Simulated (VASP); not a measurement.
Method: PBE GGA, VASP's PBE PAW potentials (set 64) (plane waves; VASP 6.6.1).

Input for VASP

File POSCAR:
```
Ta(100) slab
1
    3.3196294266     0.0000000000    -0.0000000000
    0.0000000000     3.3196294266    -0.0000000000
    0.0000000000    -0.0000000000    31.6873717994
Ta
10
Direct
  0.5000000000   0.0000000000   0.2642860000
  0.0000000000   0.5000000000   0.3166670000
  0.5000000000   0.0000000000   0.3690480000
  0.0000000000   0.5000000000   0.4214290000
  0.5000000000   0.0000000000   0.4738100000
  0.0000000000   0.5000000000   0.5261900000
  0.5000000000   0.0000000000   0.5785710000
  0.0000000000   0.5000000000   0.6309520000
  0.5000000000   0.0000000000   0.6833330000
  0.0000000000   0.5000000000   0.7357140000
```

**INCAR**
```
# general
SYSTEM  = Ta(100) slab
PREC    = Normal
ENCUT   = 400
LREAL   = F   # projection in real space or not
LASPH   = T

# electronic loop
EDIFF   = 1E-5
NELM    = 100   # most electronic steps
NELMIN  = 4
ALGO    = Normal   # blocked Davidson
LMAXMIX = 6   # l cut-off of mixed one-centre charges

# smearing
ISMEAR  = 1   # Methfessel-Paxton
SIGMA   = 0.1   # width (eV)

# functional
GGA     = PE   # PBE

# ions
IBRION  = 2
NSW     = 50   # most ionic steps
ISIF    = 2   # forces and stress, cell fixed
EDIFFG  = -0.03

# output
LWAVE   = T
LCHARG  = F

# other
LDIPOL  = T
IDIPOL  = 3
DIPOL   = 0.5 0.5 0.5
```

KPOINTS:
```
Automatic mesh
0
Gamma
8 8 1
0 0 0
```

POTCAR, in this order: Ta_pv (PBE.64 set). Program: vasp_std.

Output

File OUTCAR:
```
 ion  position               nearest neighbor table
   1  0.500  0.000  0.264-   2 2.87   2 2.87   2 2.87   2 2.87   3 3.32
   2  0.000  0.500  0.317-   3 2.87   3 2.87   3 2.87   3 2.87   1 2.87   1 2.87   1 2.87   1 2.87
                             4 3.32
   3  0.500  0.000  0.369-   2 2.87   2 2.87   2 2.87   2 2.87   4 2.87   4 2.87   4 2.87   4 2.87
                             1 3.32   5 3.32
   4  0.000  0.500  0.421-   5 2.87   5 2.87   5 2.87   5 2.87   3 2.87   3 2.87   3 2.87   3 2.87
                             6 3.32   2 3.32
   5  0.500  0.000  0.474-   6 2.87   6 2.87   6 2.87   6 2.87   4 2.87   4 2.87   4 2.87   4 2.87
                             7 3.32   3 3.32
   6  0.000  0.500  0.526-   5 2.87   5 2.87   5 2.87   5 2.87   7 2.87   7 2.87   7 2.87   7 2.87
                             4 3.32   8 3.32
   7  0.500  0.000  0.579-   6 2.87   6 2.87   6 2.87   6 2.87   8 2.87   8 2.87   8 2.87   8 2.87
                             5 3.32   9 3.32
   8  0.000  0.500  0.631-   9 2.87   9 2.87   9 2.87   9 2.87   7 2.87   7 2.87   7 2.87   7 2.87
                             6 3.32  10 3.32
   9  0.500  0.000  0.683-   8 2.87   8 2.87   8 2.87   8 2.87  10 2.87  10 2.87  10 2.87  10 2.87
                             7 3.32
  10  0.000  0.500  0.736-   9 2.87   9 2.87   9 2.87   9 2.87   8 3.32
  LATTYP: Found a simple tetragonal cell.
 ALAT       =     3.3196294266
 C/A-ratio  =     9.5454545455
 Subroutine PRICEL returns:
 Original cell was already a primitive cell.
 Subroutine GETGRP returns: Found 16 space group operations
The static configuration has the point symmetry D_2d.
 The point group associated with its full space group is D_4h.
The dynamic configuration has the point symmetry D_2d.
 Subroutine INISYM returns: Found 16 space group operations
 Subroutine IBZKPT returns following result:
 Found     15 irreducible k-points:

 Following reciprocal coordinates:
            Coordinates               Weight
  0.000000  0.000000  0.000000      1.000000
  0.125000  0.000000  0.000000      4.000000
  0.250000  0.000000  0.000000      4.000000
  0.375000  0.000000  0.000000      4.000000
  0.500000  0.000000  0.000000      2.000000
  0.125000  0.125000  0.000000      4.000000
  0.250000  0.125000  0.000000      8.000000
  0.375000  0.125000  0.000000      8.000000
  0.500000  0.125000  0.000000      4.000000
  0.250000  0.250000  0.000000      4.000000
  0.375000  0.250000  0.000000      8.000000
  0.500000  0.250000  0.000000      4.000000
  0.375000  0.375000  0.000000      4.000000
  0.500000  0.375000  0.000000      4.000000
  0.500000  0.500000  0.000000      1.000000
   k-points           NKPTS =     15   k-points in BZ     NKDIM =     15   number of bands    NBANDS=     66
   number of dos      NEDOS =    301   number of ions     NIONS =     10
   total plane-waves  NPLWV =  40960
   dimension x,y,z NGX =    16 NGY =   16 NGZ =  160
   dimension x,y,z NGXF=    32 NGYF=   32 NGZF=  320
   ions per type =              10
   PREC   = normal    normal or accurate (medium, high low for compatibility)
   ISTART =      0    job   : 0-new  1-cont  2-samecut
   ICHARG =      2    charge: 1-file 2-atom 10-const
   ISPIN  =      1    spin polarized calculation?
   LNONCOLLINEAR =      F non collinear calculations
   LSORBIT =      F    spin-orbit coupling
   INIWAV =      1    electr: 0-lowe 1-rand  2-diag
   ENCUT  =  400.0 eV  29.40 Ry    5.42 a.u.   5.41  5.41 51.67*2*pi/ulx,y,z
   NELM   =    100;   NELMIN=  4; NELMDL= -5     # of ELM steps
   EDIFF  = 0.1E-04   stopping-criterion for ELM
   LREAL  =      F    real-space projection
   NLSPLINE    = F    spline interpolate recip. space projectors
   LMAXMIX     =    6 max onsite mixed and CHGCAR
   VOSKOWN=      0    Vosko Wilk Nusair interpolation
   EDIFFG = -.3E-01   stopping-criterion for IOM
   NSW    =     50    number of steps for IOM
   NBLOCK =      1;   KBLOCK =     50    inner block; outer block
   IBRION =      2    ionic relax: 0-MD 1-quasi-New 2-CG
   NFREE  =      1    steps in history (QN), initial steepest desc. (CG)
   ISIF   =      2    stress and relaxation
...
```

File OSZICAR:
```
...
DAV:   4    -0.114663025550E+03    0.29576E-01   -0.66705E-02  2748   0.131E+00    0.180E-01
DAV:   5    -0.114662838785E+03    0.18676E-03   -0.86876E-03  2536   0.513E-01    0.118E-01
DAV:   6    -0.114662520026E+03    0.31876E-03   -0.22363E-03  2430   0.259E-01    0.471E-02
DAV:   7    -0.114662535702E+03   -0.15676E-04   -0.26261E-04  2352   0.720E-02    0.286E-02
DAV:   8    -0.114662530097E+03    0.56047E-05   -0.47957E-05  2048   0.345E-02
   5 F= -.11466253E+03 E0= -.11466149E+03  d E =-.361601E-01
       N       E                     dE             d eps       ncg     rms          rms(c)
DAV:   1    -0.114657066700E+03    0.54690E-02   -0.22320E+00  1980   0.726E+00    0.380E-01
DAV:   2    -0.114679259155E+03   -0.22192E-01   -0.16430E-01  2268   0.228E+00    0.472E-01
DAV:   3    -0.114677520373E+03    0.17388E-02   -0.84121E-02  2612   0.152E+00    0.424E-01
DAV:   4    -0.114668131351E+03    0.93890E-02   -0.37618E-02  2570   0.112E+00    0.172E-01
DAV:   5    -0.114667459139E+03    0.67221E-03   -0.38546E-03  2494   0.346E-01    0.500E-02
DAV:   6    -0.114667497341E+03   -0.38202E-04   -0.58309E-04  2528   0.107E-01    0.288E-02
DAV:   7    -0.114667490719E+03    0.66229E-05   -0.14176E-04  2100   0.725E-02    0.111E-02
DAV:   8    -0.114667488685E+03    0.20333E-05   -0.26006E-05  1614   0.317E-02
   6 F= -.11466749E+03 E0= -.11466681E+03  d E =-.495859E-02
       N       E                     dE             d eps       ncg     rms          rms(c)
DAV:   1    -0.114666095105E+03    0.13956E-02   -0.42381E-01  1980   0.317E+00    0.168E-01
DAV:   2    -0.114670277225E+03   -0.41821E-02   -0.30715E-02  2274   0.994E-01    0.206E-01
DAV:   3    -0.114670118100E+03    0.15913E-03   -0.15904E-02  2612   0.666E-01    0.192E-01
DAV:   4    -0.114668197051E+03    0.19210E-02   -0.74219E-03  2568   0.490E-01    0.767E-02
DAV:   5    -0.114668064280E+03    0.13277E-03   -0.76067E-04  2494   0.154E-01    0.219E-02
DAV:   6    -0.114668074985E+03   -0.10705E-04   -0.11854E-04  2166   0.493E-02    0.128E-02
DAV:   7    -0.114668073915E+03    0.10700E-05   -0.28782E-05  1654   0.347E-02
   7 F= -.11466807E+03 E0= -.11466758E+03  d E =-.554382E-02
       N       E                     dE             d eps       ncg     rms          rms(c)
DAV:   1    -0.114665755434E+03    0.23196E-02   -0.69855E-01  1980   0.405E+00    0.156E-01
DAV:   2    -0.114671214549E+03   -0.54591E-02   -0.48623E-02  2026   0.114E+00    0.184E-01
DAV:   3    -0.114671106815E+03    0.10773E-03   -0.13004E-02  2700   0.600E-01    0.164E-01
DAV:   4    -0.114669803811E+03    0.13030E-02   -0.36650E-03  2614   0.335E-01    0.568E-02
DAV:   5    -0.114669832862E+03   -0.29051E-04   -0.69355E-04  2574   0.145E-01    0.406E-02
DAV:   6    -0.114669796665E+03    0.36197E-04   -0.30296E-04  2370   0.100E-01    0.146E-02
DAV:   7    -0.114669797135E+03   -0.46984E-06   -0.54178E-05  2026   0.417E-02
   8 F= -.11466980E+03 E0= -.11466949E+03  d E =-.172322E-02
       N       E                     dE             d eps       ncg     rms          rms(c)
DAV:   1    -0.114649497155E+03    0.20300E-01   -0.37899E+00  1980   0.943E+00    0.363E-01
DAV:   2    -0.114678642896E+03   -0.29146E-01   -0.26326E-01  2030   0.266E+00    0.417E-01
DAV:   3    -0.114678474324E+03    0.16857E-03   -0.70609E-02  2684   0.137E+00    0.377E-01
DAV:   4    -0.114671495115E+03    0.69792E-02   -0.20246E-02  2624   0.792E-01    0.132E-01
DAV:   5    -0.114671679114E+03   -0.18400E-03   -0.37325E-03  2576   0.336E-01    0.939E-02
DAV:   6    -0.114671447116E+03    0.23200E-03   -0.17374E-03  2500   0.240E-01    0.321E-02
DAV:   7    -0.114671446313E+03    0.80348E-06   -0.26676E-04  2322   0.873E-02    0.167E-02
DAV:   8    -0.114671443439E+03    0.28735E-05   -0.39832E-05  1910   0.397E-02
   9 F= -.11467144E+03 E0= -.11467148E+03  d E =-.336952E-02
       N       E                     dE             d eps       ncg     rms          rms(c)
DAV:   1    -0.114670629603E+03    0.81671E-03   -0.38541E-01  1980   0.304E+00    0.117E-01
DAV:   2    -0.114678466401E+03   -0.78368E-02   -0.34639E-02  2290   0.104E+00    0.314E-01
DAV:   3    -0.114672661382E+03    0.58050E-02   -0.18828E-02  2484   0.761E-01    0.792E-02
DAV:   4    -0.114672525589E+03    0.13579E-03   -0.10837E-03  2386   0.165E-01    0.355E-02
DAV:   5    -0.114672520808E+03    0.47815E-05   -0.23714E-04  2302   0.849E-02    0.251E-02
DAV:   6    -0.114672513889E+03    0.69192E-05   -0.95013E-05  2022   0.575E-02
  10 F= -.11467251E+03 E0= -.11467262E+03  d E =-.107045E-02
       N       E                     dE             d eps       ncg     rms          rms(c)
DAV:   1    -0.114657999810E+03    0.14521E-01   -0.34660E+00  1980   0.911E+00    0.355E-01
DAV:   2    -0.114727909446E+03   -0.69910E-01   -0.31491E-01  2290   0.313E+00    0.926E-01
DAV:   3    -0.114676136412E+03    0.51773E-01   -0.16851E-01  2508   0.225E+00    0.237E-01
DAV:   4    -0.114675006405E+03    0.11300E-02   -0.10768E-02  2414   0.523E-01    0.110E-01
DAV:   5    -0.114674931097E+03    0.75308E-04   -0.23837E-03  2464   0.276E-01    0.757E-02
DAV:   6    -0.114674851713E+03    0.79384E-04   -0.70624E-04  2450   0.147E-01    0.356E-02
DAV:   7    -0.114674853702E+03   -0.19887E-05   -0.12022E-04  2296   0.500E-02    0.170E-02
DAV:   8    -0.114674853227E+03    0.47470E-06   -0.19745E-05  1566   0.226E-02
  11 F= -.11467485E+03 E0= -.11467520E+03  d E =-.340979E-02
       N       E                     dE             d eps       ncg     rms          rms(c)
DAV:   1    -0.114607812284E+03    0.67041E-01   -0.13874E+01  1980   0.182E+01    0.705E-01
DAV:   2    -0.114880191620E+03   -0.27238E+00   -0.12509E+00  2290   0.624E+00    0.191E+00
DAV:   3    -0.114680682371E+03    0.19951E+00   -0.70679E-01  2552   0.430E+00    0.477E-01
DAV:   4    -0.114676496854E+03    0.41855E-02   -0.46924E-02  2438   0.106E+00    0.240E-01
DAV:   5    -0.114675875151E+03    0.62170E-03   -0.10773E-02  2494   0.581E-01    0.156E-01
DAV:   6    -0.114675504524E+03    0.37063E-03   -0.26398E-03  2402   0.284E-01    0.721E-02
DAV:   7    -0.114675520278E+03   -0.15754E-04   -0.45535E-04  2452   0.898E-02    0.372E-02
DAV:   8    -0.114675519164E+03    0.11135E-05   -0.70268E-05  2156   0.467E-02
  12 F= -.11467552E+03 E0= -.11467627E+03  d E =-.407572E-02
       N       E                     dE             d eps       ncg     rms          rms(c)
DAV:   1    -0.114664200461E+03    0.11320E-01   -0.23865E+00  1980   0.756E+00    0.291E-01
DAV:   2    -0.114708584602E+03   -0.44384E-01   -0.20882E-01  2268   0.252E+00    0.723E-01
DAV:   3    -0.114677023662E+03    0.31561E-01   -0.10664E-01  2498   0.189E+00    0.201E-01
DAV:   4    -0.114675987357E+03    0.10363E-02   -0.68884E-03  2374   0.430E-01    0.863E-02
DAV:   5    -0.114675960285E+03    0.27072E-04   -0.15179E-03  2486   0.214E-01    0.606E-02
DAV:   6    -0.114675913959E+03    0.46327E-04   -0.54630E-04  2434   0.137E-01    0.255E-02
DAV:   7    -0.114675914424E+03   -0.46496E-06   -0.89917E-05  2016   0.497E-02
  13 F= -.11467591E+03 E0= -.11467650E+03  d E =-.447098E-02
       N       E                     dE             d eps       ncg     rms          rms(c)
DAV:   1    -0.114673352589E+03    0.25614E-02   -0.67467E-01  1980   0.396E+00    0.162E-01
DAV:   2    -0.114680586884E+03   -0.72343E-02   -0.49370E-02  2232   0.121E+00    0.257E-01
DAV:   3    -0.114677679137E+03    0.29077E-02   -0.19074E-02  2574   0.766E-01    0.142E-01
DAV:   4    -0.114676894745E+03    0.78439E-03   -0.25160E-03  2562   0.277E-01    0.535E-02
DAV:   5    -0.114676848106E+03    0.46639E-04   -0.67355E-04  2408   0.154E-01    0.280E-02
DAV:   6    -0.114676840425E+03    0.76803E-05   -0.17400E-04  2204   0.706E-02    0.152E-02
DAV:   7    -0.114676838876E+03    0.15494E-05   -0.24977E-05  1710   0.295E-02
  14 F= -.11467684E+03 E0= -.11467761E+03  d E =-.924452E-03
```

OUTCAR:
```
------------------------ aborting loop because EDIFF is reached ----------------------------------------
  FORCE on cell =-STRESS in cart. coord.  units (eV):
  Direction    XX          YY          ZZ          XY          YZ          ZX
  --------------------------------------------------------------------------------------
  Total       -1.2287389     -1.2287389     -0.1121336      0.0000000      0.0000000      0.0000000
  in kB       -5.6377362     -5.6377362     -0.5144947      0.0000000      0.0000000      0.0000000
  external PRESSURE =      -3.9299890 kB  Pullay stress =       0.0000000 kB
  volume of cell :      349.19
      direct lattice vectors                 reciprocal lattice vectors
     3.319629427  0.000000000  0.000000000     0.301238443  0.000000000  0.000000000
     0.000000000  3.319629427  0.000000000     0.000000000  0.301238443  0.000000000
     0.000000000  0.000000000 31.687371799     0.000000000  0.000000000  0.031558313
 POSITION                                       TOTAL-FORCE (eV/Angst)
 -----------------------------------------------------------------------------------
      1.65981      0.00000      8.58107         0.000000     -0.000000     -0.004851
      3.31963      1.65981     10.01756         0.000000     -0.000000     -0.007489
      1.65981      3.31963     11.66941         0.000000      0.000000      0.006928
      3.31963      1.65981     13.37106         0.000000      0.000000      0.015777
      1.65981      3.31963     15.00889         0.000000      0.000000      0.020429
      0.00000      1.65981     16.67848         0.000000     -0.000000     -0.020429
      1.65981      0.00000     18.31631         0.000000     -0.000000     -0.015777
      0.00000      1.65981     20.01796         0.000000     -0.000000     -0.006928
      1.65981      3.31963     21.66982        -0.000000      0.000000      0.007489
      3.31963      1.65981     23.10630         0.000000      0.000000      0.004851
 -----------------------------------------------------------------------------------
    total drift:                                0.000000      0.000000     -0.000000
  FREE ENERGIE OF THE ION-ELECTRON SYSTEM (eV)
  ---------------------------------------------------
  free  energy   TOTEN  =      -114.6768388758 eV

  energy  without entropy=     -114.6791576335  energy(sigma->0) =     -114.67761180

 reached required accuracy - stopping structural energy minimisation
```
(Selected blocks of OUTCAR.)

**CONTCAR**
```
Ta(100) slab
   1.00000000000000
     3.3196294266000002    0.0000000000000000    0.0000000000000000
     0.0000000000000000    3.3196294266000002    0.0000000000000000
     0.0000000000000000    0.0000000000000000   31.6873717994000010
  Ta
    10
Direct
     0.5000000000000000    0.0000000000000000    0.2708040808005753
     1.0000000000000000    0.5000000000000000    0.3161371714765438
     0.5000000000000000    1.0000000000000000    0.3682668355211241
     1.0000000000000000    0.5000000000000000    0.4219682412844676
     0.5000000000000000    1.0000000000000000    0.4736551966963831
     0.0000000000000000    0.5000000000000000    0.5263448033036168
     0.5000000000000000    0.0000000000000000    0.5780317587155324
     0.0000000000000000    0.5000000000000000    0.6317331644788758
     0.5000000000000000    1.0000000000000000    0.6838628285234561
     1.0000000000000000    0.5000000000000000    0.7291959191994247
```

OUTCAR:
```
 val. band max:        1.1735972712   @ k =   0.2500   0.0000   0.0000

 cond. band min:       1.2057530742   @ k =   0.2500   0.1250   0.0000


 Fermi energy:         1.1817218097

 k-point     1 :       0.0000    0.0000    0.0000
  band No.  band energies     occupation
      1     -33.4551      2.00000
      2     -33.4551      2.00000
      3     -33.2903      2.00000
      4     -33.2903      2.00000
      5     -33.2903      2.00000
      6     -33.2903      2.00000
      7     -32.8196      2.00000
      8     -32.8126      2.00000
      9     -32.7344      2.00000
     10     -32.7344      2.00000
     11     -32.6967      2.00000
     12     -32.6967      2.00000
     13     -32.6820      2.00000
     14     -32.6222      2.00000
     15     -32.5427      2.00000
     16     -32.5427      2.00000
     17     -32.4527      2.00000
     18     -32.4098      2.00000
     19     -32.4098      2.00000
     20     -32.2953      2.00000
     21     -32.2286      2.00000
     22     -32.2286      2.00000
     23     -32.1877      2.00000
     24     -32.1387      2.00000
     25     -32.1387      2.00000
     26     -32.0944      2.00000
     27     -32.0944      2.00000
     28     -32.0093      2.00000
     29     -31.9729      2.00000
     30     -31.9729      2.00000
     31      -6.5798      2.00000
     32      -6.1740      2.00000
     33      -5.3883      2.00000
     34      -4.3405      2.00000
     35      -3.2190      2.00000
     36      -2.6529      2.00000
     37      -2.5734      2.00000
     38      -2.4757      2.00000
     39      -2.2332      2.00000
     40      -2.1939      2.00000
     41      -2.0697      2.00000
     42      -1.7573      2.00000
     43      -1.6455      2.00000
     44      -1.3192      2.00000
     45      -0.3440      2.00000
     46       0.6875      2.00000
     47       1.1643      1.28934
     48       1.1710      1.18015
     49       1.6587     -0.00000
     50       1.6914     -0.00000
     51       1.7483     -0.00000
...
```

Unless said otherwise, spin-orbit coupling is left out, though it shifts the bands of the heavy elements here.

The cell is a thin slab with vacuum, built from Ta (bcc): (100) face.
